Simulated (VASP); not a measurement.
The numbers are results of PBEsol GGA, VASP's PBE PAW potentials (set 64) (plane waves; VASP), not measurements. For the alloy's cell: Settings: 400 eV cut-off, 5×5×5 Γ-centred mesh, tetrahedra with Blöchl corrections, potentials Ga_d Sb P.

```
end member          E (eV/atom)  V (Å³/atom)  gap (eV)
------------------  -----------  -----------  --------
GaP (zinc blende)       -4.9607        20.04      1.45
GaSb (zinc blende)      -4.0769        28.50      0.02
```

An ordered cell with a fraction 0.25 of the second end member relaxes to

Space group P-43m (No. 215); a = 5.603 Å, b = 5.603 Å, c = 5.603 Å, α = 90.00°, β = 90.00°, γ = 90.00°

| atom | site | symmetry | x | y | z |
|---|---|---|---|---|---|
| Ga | 4e | .3m | 0.7375 | 0.7375 | 0.7375 |
| Sb | 1a | -43m | 0.0000 | 0.0000 | 0.0000 |
| P | 3c | -42.m | 0.0000 | 0.5000 | 0.5000 |

Unless said otherwise, spin-orbit coupling is left out, though it shifts the bands of the heavy elements here.

Task: Estimate the mixing energy, the deviation from a linear volume and the gap.

Result: Its energy is -4.6793 eV/atom, so the mixing energy is 61 meV/atom. The volume of 21.99 Å³/atom lies -0.8 % from the linear mean. The gap is 0.35 eV against a linear mean of 1.09 eV, a bowing parameter of 4.0 eV for this ordering.
